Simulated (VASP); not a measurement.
OSZICAR of a VASP run on Ge$_{16}$H$_{7}$Si:

File OSZICAR:
```
       N       E                     dE             d eps       ncg     rms          rms(c)
DAV:   1    -0.197001348588E+03   -0.19700E+03   -0.28289E-05  2636   0.287E-02    0.541E-03
DAV:   2    -0.197001342025E+03    0.65621E-05   -0.29880E-05  2408   0.361E-02    0.322E-03
DAV:   3    -0.197001340075E+03    0.19508E-05   -0.40066E-06  1944   0.126E-02    0.123E-03
DAV:   4    -0.197001339966E+03    0.10854E-06   -0.17552E-06  1744   0.351E-03
   1 F= -.19700134E+03 E0= -.19700134E+03  d E =-.261053E-06
```

Question: Which electronic solver shows in the log?

Answer: It is blocked Davidson (ALGO = Normal, or the opening steps of other solvers). The INCAR had ALGO = Normal.

Question: Can the final energy be trusted as converged?

Answer: The run converged. It stopped with EDIFF = 1E-6, NELM = 100 (PBE GGA, plane waves, VASP's PBE PAW potentials (set 64)). This holds for the electronic energy at fixed atoms only: the run is a single static step, and forces of up to 0.15 eV/Å remain, so the geometry is not fully relaxed.

The cell is a thin Ge(100) slab (diamond structure) with vacuum, with hydrogen on its bottom face and two SiH$_3$ groups on its top face.
